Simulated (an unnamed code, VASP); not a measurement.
# Cross-check of CdO between VASP and the unnamed code, part 2 of 3

Aim: how closely do two programs agree when they are given the same cell, functional and k mesh? The cell is taken from a series of runs on this material, whose earlier steps may have relaxed, scaled, displaced or heated it; both programs get it as it stands.

VASP 6.6.1 and the unnamed code.

So far: The starting structure; VASP: zone-centre phonons, LDA, pair 1.

### 3. The unnamed code: zone-centre phonons, LDA, pair 1

Level of this step: the unnamed code beside VASP: Kohn-Sham DFT, plane waves, LDA (unnamed code).

The unnamed code runs on its PAW soft_1 files.

The same cell, functional (in two slightly different forms) and mesh now go to the unnamed code, which takes its cutoff from its data sets.

input.yaml

```yaml
crystal:
  lattice:
    - [3.4658764477, 0.0, 0.0]
    - [-1.7329382239, 3.0015370501, 0.0]
    - [0.0, 0.0, 23.8]
  atoms:
    - { symbol: Cd, position: [0.3333333333, 0.6666666667, 0.4201680672] }
    - { symbol: O, position: [0.6666666667, 0.3333333333, 0.4201680672] }
  periodic: [true, true, false]
kpoints:
  mp_grid: { grid: [9, 9, 1] }
hamiltonian:
  xc: lda
  pseudopotentials: { kind: paw, paw: { folder: soft_1 }, xc_functional: pbe }
scf:
  occupations: { method: fixed }
output:
  eigenvalues: true
phonons:
  method: dfpt
```

On the command line:

```console
$ dft run input.yaml --threads 4 --pin off --max-ram 16384MiB --backend cpu --events-out ev --progress --plain --runs-dir out
```

Numbers of over 12 decimals in the logs are rounded to 6 here.

The log of the run:

```text
Warning: crystal.symmetry: narrowed to the stabiliser of the run's FFT grids — unitary ops 12 → 6. A phonons.method: dfpt run fills in the rows of the dynamical matrix that it does not solve by its symmetry operations, which is exact only for operations that map its FFT grids onto themselves: filled in by any other, the frequencies could depend on the order in which like atoms are typed, or, by more than the grids' own error, on where the crystal sits among the grids' points. Excluded: 6 operations. The run can therefore solve more perturbations, solve them on more k-points, or both, and cost more. [rest of the remark cut]
Engine: dft, aarch64-unknown-linux-gnu
Pseudopotentials: kind: paw
Pseudopotential: Cd, paw, valence charge 20, recommended cutoff 420 eV (normal), soft_1/Cd.paw
Pseudopotential: O, paw, valence charge 6, recommended cutoff 420 eV (normal), soft_1/O.paw
Functional definition: SPW92
  exchange = slater_x
  correlation = pw_c
Crystal: 2 atoms, lattice volume = 247.590 Å³
Basis set: ecut = 420 eV, 4801 PW (Γ), exchange–correlation on 48×48×320 points (8 copies of the dense FFT grid, shifted against one another)
Bands: 17, of which v1, the nominal top of the filled ones, is band 13 counted from 1 (12 counted from 0)
Symmetry: 12 space group operations
k-points: 25 of 81 (irreducible under 2 space group operations, time reversal used)
Non-local potential: Cd, projectors of the file, l = 0: 3, l = 1: 2, l = 2: 2, l = 3: 1
Non-local potential: O, projectors of the file, l = 0: 2, l = 1: 2, l = 2: 1
PAW form: soft (Blöchl's): semilocal exchange-correlation on the pseudo side does not see the compensation charge
PAW frozen core: Cd, regenerated for the run's functional, and the local potential with it (the file was generated under x = pbe(κ = 0.804, μ = 0.219515), c = pbe(β = 0.066725))
PAW frozen core: O, regenerated for the run's functional, and the local potential with it (the file was generated under x = pbe(κ = 0.804, μ = 0.219515), c = pbe(β = 0.066725))
PAW one-centre angular grid: Cd, 590 points (default); XC on 64 Gauss nodes
PAW one-centre angular grid: O, 110 points (default); XC on 64 Gauss nodes
Initial density: superposition of atomic densities (neutral atoms: chi_scale 0, normalization atom)
Initial wavefunctions: pseudopotential atomic-orbital guess
Functional: x = slater, c = lda
SCF iter   1: F=—  HF=-8674.016251 eV  |F-HF|=—  |Δ(HF+E_count)|=         —  Δρ=5.28e-2  dr2=8.20e0  ethr=3.10e-3  ⟨swp⟩=6.1  Hψ=2124  notcnv=0  defer=46
preconditioner: auto → none  [insulator: Δε(μ)=2.328 eV  Ē_g=13.425 eV  n_scr=14 (ndim 8)  ℏωp=10.0 eV  f_vac=0.815  ε∞_Penn≈1.6]
SCF iter   2: F=—  HF=-8673.231454 eV  |F-HF|=—  |Δ(HF+E_count)|=   7.85e-1  Δρ=5.91e-2  dr2=6.77e0  ethr=3.10e-3  ⟨swp⟩=5.2  Hψ=1253  notcnv=0  defer=47
SCF iter   3: F=—  HF=-8671.820752 eV  |F-HF|=—  |Δ(HF+E_count)|=    1.41e0  Δρ=7.42e-3  dr2=1.63e-1  ethr=3.10e-3  ⟨swp⟩=3.8  Hψ=1111  notcnv=0  defer=49
SCF iter   4: F=—  HF=-8671.851938 eV  |F-HF|=—  |Δ(HF+E_count)|=   3.12e-2  Δρ=9.66e-3  dr2=3.75e-1  ethr=6.27e-4  ⟨swp⟩=3.8  Hψ=1179  notcnv=0  defer=50
SCF iter   5: F=—  HF=-8671.790633 eV  |F-HF|=—  |Δ(HF+E_count)|=   6.13e-2  Δρ=5.53e-3  dr2=1.30e-1  ethr=6.27e-4  ⟨swp⟩=2.4  Hψ=584  notcnv=0  defer=50
SCF iter   6: F=—  HF=-8671.763604 eV  |F-HF|=—  |Δ(HF+E_count)|=   2.70e-2  Δρ=2.03e-3  dr2=1.82e-2  ethr=4.99e-4  ⟨swp⟩=2.2  Hψ=556  notcnv=0  defer=49
SCF iter   7: F=—  HF=-8671.759318 eV  |F-HF|=—  |Δ(HF+E_count)|=   4.29e-3  Δρ=3.53e-4  dr2=5.41e-4  ethr=7.00e-5  ⟨swp⟩=3.0  Hψ=894  notcnv=0  defer=50
SCF iter   8: F=—  HF=-8671.759196 eV  |F-HF|=—  |Δ(HF+E_count)|=   1.22e-4  Δρ=4.85e-5  dr2=9.88e-6  ethr=2.08e-6  ⟨swp⟩=2.8  Hψ=788  notcnv=0  defer=50
SCF iter   9: F=—  HF=-8671.759176 eV  |F-HF|=—  |Δ(HF+E_count)|=   1.98e-5  Δρ=9.22e-6  dr2=1.37e-7  ethr=3.80e-8  ⟨swp⟩=3.1  Hψ=854  notcnv=0  defer=50
SCF iter  10: F=—  HF=-8671.759216 eV  |F-HF|=—  |Δ(HF+E_count)|=   4.01e-5  Δρ=5.50e-6  dr2=5.78e-8  ethr=5.28e-10  ⟨swp⟩=3.1  Hψ=914  notcnv=0  defer=50
SCF iter  11: F=—  HF=-8671.759216 eV  |F-HF|=—  |Δ(HF+E_count)|=   1.92e-8  Δρ=1.54e-6  dr2=4.63e-9  ethr=2.22e-10  ⟨swp⟩=2.9  Hψ=855  notcnv=0  defer=50
SCF iter  12: F=—  HF=-8671.759216 eV  |F-HF|=—  |Δ(HF+E_count)|=   1.58e-9  Δρ=2.80e-7  dr2=1.53e-10  ethr=1.78e-11  ⟨swp⟩=2.6  Hψ=824  notcnv=0  defer=50
SCF iter  13: F=-8671.759216 eV  HF=-8671.759216 eV  |F-HF|=1.82e-11  |Δ(HF+E_count)|=  3.09e-11  Δρ=3.86e-8  dr2=2.89e-12  ethr=1.00e-12  ⟨swp⟩=16.6  Hψ=3633  notcnv=0
SCF 1 converged in 13 iterations: F = -8671.759216 eV  dr2 = 2.89e-12
  greatest PAW one-centre occupation: 1.001 electrons in one spin orbital (limit 2), on the Cd atom at site 0 (counted from 0), in its partial waves of l = 0
DFPT response loops at Γ: preconditioner auto → none (the input reference at scf.mixing.eps_inf says where Resta's filter doesn't serve); β = 0.50; Broyden in place of MSR1
SCF converged after 13 iterations
Free energy (F): -8671.759216 eV
Harris-Foulkes:  -8671.759216 eV  (|F-HF|=1.82e-11)
Internal energy: -8671.759216 eV  (E = F + TS)
E sigma→0 (E₀):  -8671.759216 eV
Fermi energy:    -4.834345 eV
--- Per-component energies (eV) ---
  E_band       = -817.446287
  E_kinetic    = 609.645002
  E_local      = -35339.745111  (includes V_loc(G=0)·N_el)
  E_nonlocal   = 183.478591
  E_hartree    = 17308.911045
  E_xc         = -225.456819
  E_vxc        = -285.849358  (∫ρ·V_xc dr)
  E_paw        = -4115.125435  (= ΣΔE_a)
  E_vpaw       = -602.798492  (= ΣTr[D̂ρ^β])
  E_aug_tail   = 0.001094  (compensation charges beyond the density's cutoff)
  E_ewald      = 12905.668924
  E_core_change = 0.863491  (= ΣΔE_core)
  E_smearing   = -0.000000  (= −TS)
  E_closure    = -0.000000  (closes the sum)
  Σ components = -8671.759216   (vs F -8671.759216, Δ=0.00e0)
--- Band table (eV; the first three rows and the last of 25) ---
  k-point 0: bands = [... 9 lower, -11.4697, -7.7059, -4.8343, -4.8343, -4.2524, -1.1061 (-1.1063°), -0.0259, 0.4187]
  k-point 1: bands = [... 9 lower, -11.4422, -7.5133, -5.6023, -5.0820, -3.5490, -0.9917 (-0.9918°), 0.1925, 0.6085]
  k-point 2: bands = [... 9 lower, -11.3788, -7.0418, -6.7796, -5.7115, -2.5079, -0.6626 (-0.6626°), 0.8387, 1.1820]
  k-point 24: bands = [... 9 lower, -11.2275, -8.2744, -7.3750, -6.2917, -0.4794, 0.1819, 2.5183, 2.7196]
  ° read free of the cell's end (the report's vacuum.weakly_bound_levels)
--- Phonons (Γ-DFPT): 4 representative perturbations + reference, on 25 of 81 k-points (Σ response iterations 17) ---
  ASR residual: 7.257e-5 → 0.000e0 eV/Å²; symmetrization residual: 7.518e-6 eV/Å²
  The last average, over the group as it would stand without the narrowing to the FFT grids, took up to 3.553e-15 eV/Å² of the zone centre's force constants
  ASR residual per site (eV/Å²): 2.34e-5 7.26e-5
  Γ frequencies (cm⁻¹): 0.00 0.00 0.00 121.96 540.17 540.17
  non-analytic LO–TO correction: not included (Born effective charges unavailable; polar crystals: no LO–TO splitting at Γ)
```

It took 14 s on 4 threads of Arm Neoverse V1, shared host; peak memory 0.68 GiB.

In the SCF lines HF is the Harris–Foulkes energy and dr2 the Hartree energy of the density residual, in eV; the loop may stop once dr2 is under the threshold and the program's other checks hold. Hψ counts applications of the Hamiltonian.

### 4. Comparison

Known differences besides the potentials themselves: fixed occupations in the unnamed code, narrow Gaussian smearing in VASP; the unnamed code cuts the interaction across the vacuum, VASP repeats the sheet without a dipole correction; the data sets hold 26 valence electrons in the unnamed code (on its PAW soft_1 files) and 18 in VASP; the cutoff is 420 eV in the unnamed code and 600 eV in VASP; VASP's log shows a relativistic correction to its local exchange, the unnamed code's none. Total energies have different zeros and are not compared.

The two programs side by side:

```tsv
quantity	unnamed code	VASP	difference
optical mode 1 (cm⁻¹)	122.0	90.9	+34.14 %
optical mode 2 to 3 (cm⁻¹)	540.2	573.7	-5.85 %
```

Modes are paired by rising frequency, not by their patterns, so a pair may set unlike modes beside each other; they are those without the splitting of longitudinal modes. Where the cell holds vacuum, a pressure given here is an average over it and none of the material.

### 5. Other set-ups

Further runs change the set-up of one program: the unnamed code's method, potentials or start, or VASP's data sets, cutoff or form of LDA. The table gives the unnamed code less VASP for each quantity, since a change that brings one quantity closer may part another.

```tsv
run	optical mode 1 (%)	optical mode 2 to 3 (%)
as above	34	-5.8
VASP with the data sets Cd_sv_GW and O	7.0	-1.4
```

### 6. VASP: zone-centre phonons, LDA, pair 2

Second derivatives magnify differences that forces hide, and they need a tight electronic threshold.

INCAR

```
SYSTEM = CdO
PREC = Accurate
ENCUT = 600
EDIFF = 1E-08
NELM = 120
ISMEAR = 0
SIGMA = 0.01
LREAL = .FALSE.
ALGO = Normal
GGA = PW92
NBANDS = 15
LORBIT = 11
LWAVE = .FALSE.
LCHARG = .FALSE.
ISIF = 2
IBRION = 8
LASPH = .TRUE.
GGA_COMPAT = .FALSE.
EFERMI = MIDGAP
NELMDL = -8
KPAR = 2
```

POSCAR

```
CdO
1.0
    3.4658764477      0.0000000000      0.0000000000
   -1.7329382239      3.0943680928      0.0000000000
    0.0000000000      0.0000000000     23.8000000000
Cd O
1 1
Direct
    0.3365846050      0.6731692099      0.4201680672
    0.6634153951      0.3268307901      0.4201680672
```

KPOINTS

```
Automatic mesh
0
Gamma
9 9 1
0 0 0
```

Potentials, in the order of the species: Cd and O (LDA family, release 64).

On the command line:

```console
$ mpirun -np 2 vasp_std
```

The log of the run:

```text
[banner, memory and clock lines left out]
running    2 mpi-ranks, on    1 nodes
[...]
[... a notice as in an earlier step ...]

 LDA part: xc-table for (Slater(with rela. corr.)+PW92), standard interpolation
 POSCAR, INCAR and KPOINTS ok, starting setup
[...]
entering main loop
       N       E                     dE             d eps       ncg     rms          rms(c)
DAV:   1     0.156559151622E+03    0.15656E+03   -0.67348E+03   750   0.953E+02
DAV:   2     0.890276273953E+01   -0.14766E+03   -0.13523E+03  1043   0.235E+02
DAV:   3    -0.103338371467E+02   -0.19237E+02   -0.18787E+02   799   0.923E+01
DAV:   4    -0.107233862430E+02   -0.38955E+00   -0.38936E+00   848   0.147E+01
[...]
DAV:  26    -0.833584013491E+01   -0.11291E-06   -0.15043E-09   586   0.184E-04    0.585E-05
DAV:  27    -0.833584017496E+01   -0.40045E-07   -0.87810E-10   585   0.127E-04    0.217E-05
DAV:  28    -0.833584017918E+01   -0.42257E-08   -0.67718E-11   606   0.472E-05
   1 F= -.83358402E+01 E0= -.83358402E+01  d E =0.000000E+00
[...]
RMM:   7    -0.353168081010E+00   -0.85802E-06   -0.72156E-08  1354   0.122E-03    0.649E-04
RMM:   8    -0.353168569088E+00   -0.48808E-06   -0.47841E-09  1351   0.445E-04    0.191E-04
RMM:   9    -0.353168559503E+00    0.95851E-08   -0.14378E-09  1347   0.186E-04    0.580E-05
 first order change of Fermi-energy  -0.52530E+00
 force on displaced ion       2 direction 2 :   0.000 -15.870   0.000
 Linear response progress:
  Degree of freedom:   6/  6
       N       E                     dE             d eps       ncg     rms          rms(c)
RMM:   1    -0.390334645020E+00   -0.39033E+00    0.25060E-01  1411   0.352E+00
RMM:   2    -0.382801584306E+00    0.75331E-02   -0.61193E-03  1151   0.561E-01    0.114E-01
RMM:   3    -0.383576929945E+00   -0.77535E-03   -0.66052E-04  1239   0.151E-01    0.601E-02
RMM:   4    -0.384613808471E+00   -0.10369E-02   -0.44866E-04  1246   0.120E-01    0.144E-02
[...]
RMM:  15    -0.384595435407E+00    0.71899E-07   -0.19155E-07  1532   0.773E-05    0.368E-06
RMM:  16    -0.384595438707E+00   -0.33001E-08   -0.12787E-07  1521   0.558E-05    0.861E-07
RMM:  17    -0.384595429902E+00    0.88050E-08   -0.52680E-08  1346   0.134E-05    0.585E-07
 first order change of Fermi-energy   0.66433E-03
 force on displaced ion       2 direction 3 :   0.000  -0.001  -1.061
 Linear response finished
```

From OUTCAR (step 6):

```text
  Total        2.0277213      2.0552109     -0.0559810     -0.0000000      0.0000000      0.0000000
  in kB       12.7279023     12.9004533     -0.3513899     -0.0000000      0.0000000      0.0000000
  external PRESSURE =       8.4256553 kB  Pullay stress =       0.0000000 kB

 POSITION                                       TOTAL-FORCE (eV/Angst)
 -----------------------------------------------------------------------------------
      0.00000      2.08303     10.00000         0.000000     -0.007136      0.000000
      1.73294      1.01133     10.00000        -0.000000      0.007136      0.000000
 -----------------------------------------------------------------------------------
    total drift:                               -0.000003     -0.000451     -0.000057

[... 2 further parts left out ...]
```

### 7. The unnamed code: zone-centre phonons, LDA, pair 2

The same cell, functional (in two slightly different forms) and mesh now go to the unnamed code, which takes its cutoff from its data sets.

The cell is taken from a series of runs on this material, whose earlier steps may have relaxed, scaled, displaced or heated it; both programs get it as it stands.

input.yaml, the sections that differ from step 3:

```yaml
crystal:
  lattice:
    - [3.4658764477, 0.0, 0.0]
    - [-1.7329382239, 3.0943680928, 0.0]
    - [0.0, 0.0, 23.8]
  atoms:
    - { symbol: Cd, position: [0.336584605, 0.6731692099, 0.4201680672] }
    - { symbol: O, position: [0.663415395, 0.3268307901, 0.4201680672] }
  periodic: [true, true, false]
# kpoints, hamiltonian, scf, output, phonons: as in step 3
```

On the command line:

```console
$ dft run input.yaml --threads 4 --pin off --max-ram 16384MiB --backend cpu --events-out ev --progress --plain --runs-dir out
```

The log of the run:

```text
[...]
Crystal: 2 atoms, lattice volume = 255.248 Å³
Basis set: ecut = 420 eV, 4965 PW (Γ), exchange–correlation on 48×48×320 points (8 copies of the dense FFT grid, shifted against one another)
Bands: 17, of which v1, the nominal top of the filled ones, is band 13 counted from 1 (12 counted from 0)
Symmetry: 4 space group operations
[...]
k-point 2: bands = [... 9 lower, -11.4868, -7.0537, -6.9682, -5.7640, -2.6781, -0.7282 (-0.7282°), 0.7779, 1.1282]
  k-point 24: bands = [... 9 lower, -11.2760, -8.2975, -7.4124, -6.2961, -0.6480, 0.1739, 2.4786, 2.7149]
  ° read free of the cell's end (the report's vacuum.weakly_bound_levels)
[...]
ASR residual: 1.821e-4 → 0.000e0 eV/Å²; symmetrization residual: 7.596e-6 eV/Å²
[...]
ASR residual per site (eV/Å²): 6.49e-5 1.82e-4
  Γ frequencies (cm⁻¹): 0.00 0.00 0.00 161.27 466.94 524.60
[...]
[key lines of the parts left out:]
SCF converged after 12 iterations
Free energy (F): -8671.830290 eV
Fermi energy:    -4.949645 eV
```

The job ended after 21 s (4 threads of Arm Neoverse V1, shared host; peak memory 0.69 GiB).

### 8. Differences

What differs besides the data sets and the points named for the pairs above, as far as they apply: the data sets hold 26 valence electrons in the unnamed code (on its PAW soft_1 files) and 18 in VASP. Total energies have different zeros and are not compared.

Both answers:

```tsv
quantity	unnamed code	VASP	difference
optical mode 1 (cm⁻¹)	161.3	143.3	+12.58 %
optical mode 2 (cm⁻¹)	466.9	497.4	-6.13 %
optical mode 3 (cm⁻¹)	524.6	555.1	-5.49 %
```

Modes are paired by rising frequency, not by their patterns, so a pair may set unlike modes beside each other; they are those without the splitting of longitudinal modes. Where the cell holds vacuum, a pressure given here is an average over it and none of the material.

### 9. The unnamed code: zone-centre phonons, LDA, pair 3

Second derivatives magnify differences that forces hide, and they need a tight electronic threshold.

The cell is taken from a series of runs on this material, whose earlier steps may have relaxed, scaled, displaced or heated it; both programs get it as it stands.

input.yaml, the sections that differ from step 7:

```yaml
crystal:
  lattice:
    - [3.5730685027, 0.0, 0.0]
    - [-1.7865342514, 3.0015370501, 0.0]
    - [0.0, 0.0, 23.8]
  atoms:
    - { symbol: Cd, position: [0.3297270462, 0.6594540923, 0.4201680672] }
    - { symbol: O, position: [0.6702729538, 0.3405459077, 0.4201680672] }
  periodic: [true, true, false]
# kpoints, hamiltonian, scf, output, phonons: as in step 7
```

The log of the run:

```text
[...]
Crystal: 2 atoms, lattice volume = 255.248 Å³
Basis set: ecut = 420 eV, 4941 PW (Γ), exchange–correlation on 48×48×320 points (8 copies of the dense FFT grid, shifted against one another)
Bands: 17, of which v1, the nominal top of the filled ones, is band 13 counted from 1 (12 counted from 0)
Symmetry: 4 space group operations
[...]
k-point 2: bands = [... 9 lower, -11.4666, -6.9798, -6.8039, -5.9605, -2.6537, -0.6768 (-0.6768°), 0.8228, 1.1791]
  k-point 24: bands = [... 9 lower, -11.3624, -8.3939, -7.3238, -6.2753, -0.7157, 0.0348, 2.3443, 2.5712]
  ° read free of the cell's end (the report's vacuum.weakly_bound_levels)
[...]
ASR residual: 5.325e-4 → 0.000e0 eV/Å²; symmetrization residual: 9.670e-6 eV/Å²
[...]
ASR residual per site (eV/Å²): 4.99e-5 5.32e-4
  Γ frequencies (cm⁻¹): 0.00 0.00 0.00 161.36 466.14 526.24
[...]
[key lines of the parts left out:]
SCF converged after 12 iterations
Free energy (F): -8671.830561 eV
Fermi energy:    -4.959738 eV
```

Run time: 20 s. Hardware: 4 threads of Arm Neoverse V1, shared host; peak memory 0.69 GiB.

[end of part 2 of 3]

[Lines on the potential files, build, host, timing and source positions are cut from VASP's logs without a mark.]

[Logs are printed without paths, hosts, clocks, repeated set-up lines and the standing remarks that a program may print on its own settings, such as how far it seeks lower states.]

[Hosts, paths, dates, database ids (printed as entryN), source tags and the programs' standing remarks are cut or masked in the printed files.]

[VASP runs that did not converge can be left out without a line of their own.]
